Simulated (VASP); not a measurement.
Input:

```
CELL_PARAMETERS angstrom
      0.00000     2.10629     2.10629
      2.10629     0.00000     2.10629
      2.10629     2.10629     0.00000
ATOMIC_POSITIONS crystal
  Ni 0.00000 0.00000 0.00000
  O  0.50000 0.50000 0.50000
```

Calculation: PBE GGA, VASP's PBE PAW potentials (set 64) (plane waves; VASP). Run with 500 eV cut-off, 8×8×8 Γ-centred mesh, Gaussian smearing of 0.050 eV, potentials Ni O.

The run has a spin-polarised start. Other spin orders were not tried in this run.

Question: Predict the cell moment, energy per atom (σ→0), band gap (on the k-mesh) with the smallest direct gap where there is one.

Answer: 
```
Quantity                                                     Value
------------------------  ----------------------------------------
band gap (on the k-mesh)  none (metal, semimetal or under 0.01 eV)
cell moment                                                1.84 μB
energy per atom (σ→0)                       -553.9 kJ/mol of atoms
```

Question: Give the moment on each site (PAW-sphere projection).

Answer: 
```tsv
site	moment (μB)
Ni1	1.50
O2	0.29
```

With one Ni per cell, these values are for ferromagnetic NiO in PBE without a U; real NiO is an antiferromagnetic insulator. Total energies compare only between runs with the same potentials, cut-off and functional.

The structure comes from a computed database's NiO entry (Fm-3m); how it stands against other phases isn't given here. It was relaxed first. The k-mesh is coarse (spacing up to 0.32 per Å, 2π included), so the numbers may not be converged in it.
